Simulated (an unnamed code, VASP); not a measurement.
# Cross-check of IrO2 (1T-IrO2, 1 layer) between VASP and the unnamed code, part 2 of 2

One calculation is typed for both programs; each brings its own data sets. How far apart do they land? Of the first pair: The structure shown is the end of the unnamed-code relaxation below.

VASP 6.6.1 and the unnamed code.

So far: The starting structure; the unnamed code: relaxation, PBE.

**3. VASP: single point, PBE, cell relaxed in part, pair 1**

Level of this step: VASP Kohn-Sham DFT of a periodic cell, PBE, VASP PAW PBE potentials, recommended, no spin polarisation; plane waves and PAW (O, Ir) (VASP).

The same cell, functional, mesh and smearing now go to VASP, with its own data sets.

Lines of VASP's logs that name or quote its potential files are left out.

INCAR

```
SYSTEM = IrO2
ALGO     = Normal         ! electronic algorithm
DIPOL    = 0.5 0.5 0.500
EDIFF    = 1E-7           ! SCF threshold, eV
ENCUT    = 520            ! plane-wave cutoff, eV
GGA      = PE             ! functional
IDIPOL   = 3            
ISIF     = 2              ! what is computed and relaxed
ISMEAR   = -1             ! smearing method
LASPH    = .TRUE.         ! aspherical terms in the spheres
LCHARG   = .FALSE.        ! write CHGCAR
LDIPOL   = .TRUE.       
LREAL    = .FALSE.        ! projectors in reciprocal space
LWAVE    = .FALSE.        ! write WAVECAR
NBANDS   = 18             ! bands
NELM     = 60             ! most SCF steps
PREC     = Accurate       ! precision mode
SIGMA    = 0.05           ! smearing width, eV
```

POSCAR

```
IrO2
1.0
    3.1471816023      0.0000000000      0.0000000000
   -1.5735908011      2.7255392179      0.0000000000
    0.0000000000      0.0000000000     19.1608367224
O Ir
2 1
Direct
    0.6666666667      0.3333333333      0.4534173897
    0.3333333333      0.6666666667      0.5465825935
    0.0000000000      0.0000000000      0.5000000168
```

KPOINTS

```
k-points
0
G
  12 12 1
  0 0 0
```

The projector-augmented-wave data sets are O and Ir (PBE family, release 64).

Run with:

```
mpirun -np 1 vasp_std > vasp.out
```

Numbers of over 12 decimals in the logs are rounded to 6 here.

Log:

```text
[banner, memory and clock lines left out]
POSCAR found type information on POSCAR O Ir
 POSCAR found :  2 types and       3 ions
 LDA part: xc-table for (Slater+PW92), standard interpolation
 POSCAR, INCAR and KPOINTS ok, starting setup
 FFT: planning ... GRIDC
 FFT: planning ... GRID_SOFT
 FFT: planning ... GRID
 WAVECAR not read
 entering main loop
N       E                     dE             d eps       ncg     rms          rms(c)
DAV:   1     0.202990358299E+03    0.20299E+03   -0.78665E+03   684   0.880E+02
DAV:   2     0.502891495708E+01   -0.19796E+03   -0.18186E+03   858   0.245E+02
DAV:   3    -0.237305949687E+02   -0.28760E+02   -0.28148E+02   918   0.101E+02
DAV:   4    -0.244017026985E+02   -0.67111E+00   -0.66634E+00   868   0.185E+01
DAV:   5    -0.244126801661E+02   -0.10977E-01   -0.10971E-01   850   0.220E+00    0.308E+01
DAV:   6    -0.212466724293E+02    0.31660E+01   -0.20320E+01  1010   0.470E+01    0.164E+01
DAV:   7    -0.207921637976E+02    0.45451E+00   -0.60862E+00   982   0.353E+01    0.952E+00
DAV:   8    -0.204163580743E+02    0.37581E+00   -0.89696E-01  1002   0.122E+01    0.665E-01
DAV:   9    -0.204200166343E+02   -0.36586E-02   -0.65812E-02   734   0.177E+00    0.341E-01
DAV:  10    -0.204203480815E+02   -0.33145E-03   -0.15527E-03   908   0.507E-01    0.108E-01
DAV:  11    -0.204204450295E+02   -0.96948E-04   -0.26486E-04   868   0.129E-01    0.484E-02
DAV:  12    -0.204204918144E+02   -0.46785E-04   -0.24287E-05   904   0.411E-02    0.171E-02
DAV:  13    -0.204205220288E+02   -0.30214E-04   -0.92955E-06   858   0.246E-02    0.331E-03
DAV:  14    -0.204205403247E+02   -0.18296E-04   -0.12641E-06   900   0.882E-03    0.332E-03
DAV:  15    -0.204205736841E+02   -0.33359E-04   -0.27795E-06   788   0.784E-03    0.273E-03
DAV:  16    -0.204205941797E+02   -0.20496E-04   -0.19299E-06   806   0.643E-03    0.178E-03
DAV:  17    -0.204205994507E+02   -0.52710E-05   -0.36550E-07   780   0.371E-03    0.497E-04
DAV:  18    -0.204206001330E+02   -0.68228E-06   -0.25458E-08   682   0.126E-03    0.591E-04
DAV:  19    -0.204206003277E+02   -0.19468E-06   -0.11918E-08   672   0.716E-04    0.381E-04
DAV:  20    -0.204206003550E+02   -0.27371E-07   -0.56619E-09   642   0.442E-04
   1 F= -.20420600E+02 E0= -.20407745E+02  d E =-.257103E-01
```

From OUTCAR (step 3):

```text
 ion  position               nearest neighbor table
   1  0.667  0.333  0.453-   3 2.02   3 2.02   3 2.02
   2  0.333  0.667  0.547-   3 2.02   3 2.02   3 2.02
   3  0.000  0.000  0.500-   2 2.02   2 2.02   2 2.02   1 2.02   1 2.02   1 2.02

----------------------------------------------------------------------------------------

  volume of cell :     164.3572

  direct lattice vectors                    reciprocal lattice vectors
     3.147181602  0.000000000  0.000000000     0.317744613  0.183449938  0.000000000
    -1.573590801  2.725539218  0.000000000     0.000000000  0.366899876  0.000000000
     0.000000000  0.000000000 19.160836722     0.000000000  0.000000000  0.052189788

 Following reciprocal coordinates:
            Coordinates               Weight
  0.000000  0.000000  0.000000      1.000000
  0.083333 -0.000000  0.000000      6.000000
  0.166667 -0.000000  0.000000      6.000000
  0.250000 -0.000000  0.000000      6.000000
  0.333333 -0.000000  0.000000      6.000000
  0.416667 -0.000000  0.000000      6.000000
  0.500000 -0.000000  0.000000      3.000000
  0.083333  0.083333  0.000000      6.000000
  0.166667  0.083333  0.000000     12.000000
  0.250000  0.083333  0.000000     12.000000
  0.333333  0.083333  0.000000     12.000000
  0.416667  0.083333  0.000000     12.000000
  0.166667  0.166667  0.000000      6.000000
  0.250000  0.166667  0.000000     12.000000
  0.333333  0.166667  0.000000     12.000000
  0.416667  0.166667  0.000000      6.000000
  0.250000  0.250000  0.000000      6.000000
  0.333333  0.250000  0.000000     12.000000
  0.333333  0.333333  0.000000      2.000000
   k-points           NKPTS =     19   k-points in BZ     NKDIM =     19   number of bands    NBANDS=     18
   number of dos      NEDOS =    301   number of ions     NIONS =      3
   total plane-waves  NPLWV =  82944
   dimension x,y,z NGX =    24 NGY =   24 NGZ =  144
   dimension x,y,z NGXF=    48 NGYF=   48 NGZF=  288
[...]
band No.  band energies     occupation
      1     -23.9077      2.00000
      2     -22.5148      2.00000
      3     -11.2877      2.00000
      4     -11.2729      2.00000
      5     -10.1436      2.00000
      6      -8.7609      2.00000
      7      -8.3010      2.00000
      8      -6.5768      2.00000
      9      -5.1831      2.00000
     10      -4.6494      1.99999
     11      -3.7079      0.00236
     12      -1.0358      0.00000
     13      -0.2413      0.00000
     14       2.1082      0.00000
     15       2.8185      0.00000
     16       3.4300      0.00000
     17       4.2760      0.00000
     18       4.3405      0.00000

 k-point    10 :       0.2500    0.0833    0.0000
  band No.  band energies     occupation
      1     -23.5669      2.00000
      2     -22.7074      2.00000
      3     -11.1376      2.00000
      4     -10.9266      2.00000
      5     -10.2130      2.00000
      6      -8.8352      2.00000
      7      -8.5122      2.00000
      8      -6.6153      2.00000
      9      -5.0026      2.00000
     10      -4.4374      1.99922
     11      -4.1242      1.65943
     12      -1.4247      0.00000
     13      -0.3760      0.00000
     14       3.0867      0.00000
     15       3.5119      0.00000
     16       4.2943      0.00000
     17       5.0957      0.00000
     18       5.1107      0.00000

 k-point    11 :       0.3333    0.0833    0.0000
  band No.  band energies     occupation
      1     -23.3131      2.00000
      2     -22.8010      2.00000
      3     -11.5182      2.00000
      4     -10.6659      2.00000
      5      -9.8135      2.00000
      6      -8.5890      2.00000
      7      -8.4815      2.00000
      8      -6.8203      2.00000
      9      -4.9958      2.00000
     10      -4.7878      2.00000
     11      -4.3386      1.99438
     12      -1.5087      0.00000
     13      -0.3528      0.00000
     14       4.1639      0.00000
     15       4.3702      0.00000
     16       5.3916      0.00000
     17       6.0677      0.00000
     18       6.0767      0.00000

 k-point    12 :       0.4167    0.0833    0.0000
  band No.  band energies     occupation
      1     -23.2491      2.00000
      2     -22.7577      2.00000
      3     -11.8491      2.00000
      4     -10.5519      2.00000
      5      -9.1902      2.00000
      6      -8.6208      2.00000
      7      -8.3627      2.00000
      8      -6.9514      2.00000
      9      -5.3309      2.00000
     10      -4.9819      2.00000
     11      -4.4159      1.99880
     12      -1.4461      0.00000
     13      -0.2856      0.00000
     14       5.2074      0.00000
     15       5.3547      0.00000
     16       6.2446      0.00000
     17       6.5929      0.00000
     18       6.9176      0.00000

------------------------ aborting loop because EDIFF is reached ----------------------------------------

 vacuum level on the upper side and lower side of the slab       (xc-potential included)        -0.008        -0.008

  FORCE on cell =-STRESS in cart. coord.  units (eV):
  Direction    XX          YY          ZZ          XY          YZ          ZX
  --------------------------------------------------------------------------------------
  augment    51.14356    51.14360    54.52705     0.00004    -0.00000     0.00000
  -------------------------------------------------------------------------------------
  Total        0.6016966      0.6016966      0.2337389      0.0000000     -0.0000000      0.0000000
  in kB        5.8654247      5.8654247      2.2785200      0.0000000     -0.0000000      0.0000000
  external PRESSURE =       4.6697898 kB  Pullay stress =       0.0000000 kB

 VOLUME and BASIS-vectors are now :
 -----------------------------------------------------------------------------
  energy-cutoff  :      520.00
  volume of cell :      164.36
      direct lattice vectors                 reciprocal lattice vectors
     3.147181602  0.000000000  0.000000000     0.317744613  0.183449938  0.000000000
    -1.573590801  2.725539218  0.000000000     0.000000000  0.366899876  0.000000000
     0.000000000  0.000000000 19.160836722     0.000000000  0.000000000  0.052189788

 POSITION                                       TOTAL-FORCE (eV/Angst)
 -----------------------------------------------------------------------------------
      1.57359      0.90851      8.68786         0.000000      0.000000     -0.162142
     -0.00000      1.81703     10.47298        -0.000000      0.000000      0.162142
      0.00000      0.00000      9.58042        -0.000000      0.000000      0.000000
 -----------------------------------------------------------------------------------
    total drift:                                0.000000     -0.000000      0.000265

  FREE ENERGIE OF THE ION-ELECTRON SYSTEM (eV)
  ---------------------------------------------------
  free  energy   TOTEN  =       -20.4206003550 eV

  energy  without entropy=      -20.3948900730  energy(sigma->0) =      -20.40774521

 vacuum level on the upper side and lower side of the slab         2.322         2.322

[... 7 further parts left out ...]
```

This run has no spin polarisation, so a moment on Ir, if there is one, isn't seen. Its electron count is odd, so without a moment it is a metal by construction.

**4. Comparison**

Known differences besides the potentials themselves: the data sets hold 29 valence electrons in the unnamed code (on its default PAW (the set named soft_2) files) and 21 in VASP; the cutoff is 420 eV in the unnamed code and 520 eV in VASP; the unnamed code's pressure holds a Pulay correction, VASP's none. Total energies have different zeros and are not compared.

Both answers:

| quantity | unnamed code | VASP | difference |
| --- | --- | --- | --- |
| pressure (GPa) | 0.00 | 0.47 | -0.46 |

Forces (eV/Å; atoms numbered as in POSCAR):

| atom | unnamed code x, y, z | VASP x, y, z |
| --- | --- | --- |
| O1 | 0.000, 0.000, -0.002 | 0.000, 0.000, -0.162 |
| O2 | 0.000, 0.000, 0.002 | 0.000, 0.000, 0.162 |
| Ir3 | 0.000, 0.000, 0.000 | 0.000, 0.000, 0.000 |

The forces differ by 75 meV/Å r.m.s., where the r.m.s. force is 0.001 eV/Å in the unnamed code and 0.076 eV/Å in VASP: the atoms lie near their places of rest in the unnamed code, so a percentage would say little (all taken over all components). Where the cell holds vacuum, a pressure given here is an average over it and none of the material.

**5. The unnamed code: relaxation, PBE**

The two programs are compared at the cell with which this relaxation starts, whose forces are those of its first step.

The structure compared here is the start of the unnamed-code relaxation; VASP solves that cell, so the two are compared at the walk's first step.

This is the run of step 2 again, met here at its other cell.

**6. VASP: single point, PBE, start cell, pair 2**

The same cell, functional, mesh and smearing now go to VASP, with its own data sets.

INCAR

```
PREC = Accurate ; ENCUT = 520
EDIFF = 1E-6 ; ISMEAR = -1
SIGMA = 0.05 ; LREAL = F
LASPH = T ; NELM = 80
ALGO = Normal ; ISIF = 2
LWAVE = F ; LCHARG = F
LDIPOL = T ; IDIPOL = 3
DIPOL = 0.5 0.5 0.500 ; GGA = PE
NBANDS = 18
```

POSCAR

```
IrO2
1.0
    2.8096070000      0.0000000000      0.0000000000
   -1.4048035000      2.4331910367      0.0000000000
    0.0000000000      0.0000000000     19.1608367224
O Ir
2 1
Direct
    0.6666666667      0.3333333333      0.4436131951
    0.3333333333      0.6666666667      0.5563868049
    0.0000000000      0.0000000000      0.5000000000
```

KPOINTS

```
regular mesh
0
Gamma
  12 12 1
```

Run with:

```
mpirun -np 1 vasp_std > vasp.out
```

Log:

```text
[... set-up lines as in an earlier step ...]
 entering main loop
N       E                     dE             d eps       ncg     rms          rms(c)
DAV:   1     0.217442597002E+03    0.21744E+03   -0.83815E+03   684   0.907E+02
DAV:   2     0.437108761787E+01   -0.21307E+03   -0.19721E+03   806   0.263E+02
DAV:   3    -0.227660415737E+02   -0.27137E+02   -0.26496E+02   878   0.104E+02
DAV:   4    -0.233973385449E+02   -0.63130E+00   -0.62848E+00   900   0.182E+01
[...]
DAV:  16    -0.190428332248E+02   -0.24564E-04   -0.38305E-06   738   0.785E-03    0.400E-03
DAV:  17    -0.190428368901E+02   -0.36653E-05   -0.30191E-07   700   0.353E-03    0.103E-03
DAV:  18    -0.190428378717E+02   -0.98159E-06   -0.21377E-07   668   0.230E-03
   1 F= -.19042838E+02 E0= -.19022442E+02  d E =-.407909E-01
```

From OUTCAR (step 6):

```text
 POSITION                                       TOTAL-FORCE (eV/Angst)
 -----------------------------------------------------------------------------------
      1.40480      0.81106      8.50000        -0.000000      0.000000     -2.635120
     -0.00000      1.62213     10.66084         0.000000      0.000000      2.635120
      0.00000      0.00000      9.58042         0.000000      0.000000     -0.000000
 -----------------------------------------------------------------------------------
    total drift:                               -0.000000      0.000000     -0.000000

  FREE ENERGIE OF THE ION-ELECTRON SYSTEM (eV)
  ---------------------------------------------------
  free  energy   TOTEN  =       -19.0428378717 eV

  energy  without entropy=      -19.0020470020  energy(sigma->0) =      -19.02244244
```

**7. Comparison**

What differs besides the data sets and the points named for the pairs above, as far as they apply: the data sets hold 29 valence electrons in the unnamed code (on its default PAW (the set named soft_2) files) and 21 in VASP. Total energies have different zeros and are not compared.

Forces (eV/Å; atoms numbered as in POSCAR):

| atom | unnamed code x, y, z | VASP x, y, z |
| --- | --- | --- |
| O1 | 0.000, 0.000, -2.335 | 0.000, 0.000, -2.635 |
| O2 | 0.000, 0.000, 2.335 | 0.000, 0.000, 2.635 |
| Ir3 | 0.000, 0.000, 0.000 | 0.000, 0.000, 0.000 |

The forces differ by 142 meV/Å r.m.s., which is 11.4 % of the r.m.s. force of 1.242 eV/Å (both taken over all components). Where the cell holds vacuum, a pressure given here is an average over it and none of the material.

**8. Outcome**

* r.m.s. force difference (single point, PBE, cell relaxed in part, pair 1): 75 meV/Å
* r.m.s. force difference (single point, PBE, start cell, pair 2): 11 % of the r.m.s. force

In words: The r.m.s. force difference is 75 meV/Å (single point, PBE, cell relaxed in part, pair 1), beyond the 12 meV/Å picked in this series as the mark of a large difference. The data sets hold unlike numbers of valence electrons (29 in the unnamed code and 21 in VASP), so part of the differences may come from the potentials. What causes the difference of the single point, PBE, cell relaxed in part, pair 1 pair stays open here. What causes the difference of the single point, PBE, start cell, pair 2 pair stays open here. Such differences can come from data sets, numerical settings and the points named under the comparisons, not from the functional's error against experiment.

[Lines on the potential files, build, host, timing and source positions are cut from VASP's logs without a mark.]

[Logs are printed without paths, hosts, clocks, repeated set-up lines and the standing remarks that a program may print on its own settings, such as how far it seeks lower states.]

[Hosts, paths, dates, database ids (printed as entryN), source tags and the programs' standing remarks are cut or masked in the printed files.]

[VASP runs that did not converge can be left out without a line of their own.]
